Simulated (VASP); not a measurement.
Here is the system:

```yaml
crystal:
  lattice:
    - [1.57321, -2.72488, 0.00000]
    - [1.57321, 2.72488, 0.00000]
    - [0.00000, 0.00000, 12.56614]
  atoms:
    - { symbol: W, position: [0.33333, 0.66667, 0.25000] }
    - { symbol: W, position: [0.66667, 0.33333, 0.75000] }
    - { symbol: S, position: [0.33333, 0.66667, 0.87485] }
    - { symbol: S, position: [0.66667, 0.33333, 0.37485] }
    - { symbol: S, position: [0.66667, 0.33333, 0.12515] }
    - { symbol: S, position: [0.33333, 0.66667, 0.62515] }
```

The numbers are results of PBEsol GGA, VASP's PBE PAW potentials (set 64) (plane waves; VASP), not measurements. Run with 480 eV cut-off, 12×12×4 Γ-centred mesh, Gaussian smearing of 0.050 eV, potentials W_sv S.

Without a dispersion term in the relaxation, distances and binding between the weakly bound layers, chains or molecules are unreliable, and so is what depends on them. Unless said otherwise, spin-orbit coupling is left out, though it shifts the bands of the heavy elements here.

Each row applies one change to this cell, which was relaxed at other settings and keeps the small stress of the first row; at a fixed cut-off the stress holds a Pulay part, so it need not integrate to ΔE exactly. Stress is in GPa, positive when the cell is compressed; gaps are those on the k-mesh, and 0.00 means metallic.

```csv
change,ΔE (meV/atom),σxx,σyy,σzz,"largest shear component, with its sign (GPa)",largest force (eV/Å),gap (eV)
none,0.0,-0.01,-0.01,0.02,0.00,0.015,1.06
isotropic strain of +0.5 % with the ions relaxed,0.6,-1.43,-1.43,-0.01,0.00,0.000,1.08
isotropic strain of -1.0 % with the ions relaxed,4.3,3.24,3.24,0.61,0.00,0.000,1.01
isotropic strain of +1.5 % with the ions relaxed,6.9,-4.16,-4.16,-0.24,0.00,0.000,1.10
isotropic strain of -1.5 % with the ions relaxed,9.3,4.98,4.98,0.90,0.00,0.000,0.99
isotropic strain of +2.0 % with the ions relaxed,12.5,-5.41,-5.41,-0.32,0.00,0.000,1.01
isotropic strain of -2.0 % with the ions relaxed,16.4,6.82,6.82,1.26,0.00,0.000,0.96
isotropic strain of +2.5 % with the ions relaxed,19.6,-6.60,-6.60,-0.38,0.00,0.000,0.92
isotropic strain of -2.5 % with the ions relaxed,25.7,8.77,8.77,1.68,0.00,0.000,0.93
isotropic strain of +3.0 % with the ions relaxed,28.2,-7.73,-7.73,-0.42,0.00,0.000,0.83
isotropic strain of -3.0 % with the ions relaxed,37.2,10.83,10.83,2.17,0.00,0.001,0.90
```

Failed runs are left out, and for metals the shear rows, which the mesh's noise covers.

The compound is WS2 in the 2H layered structure.
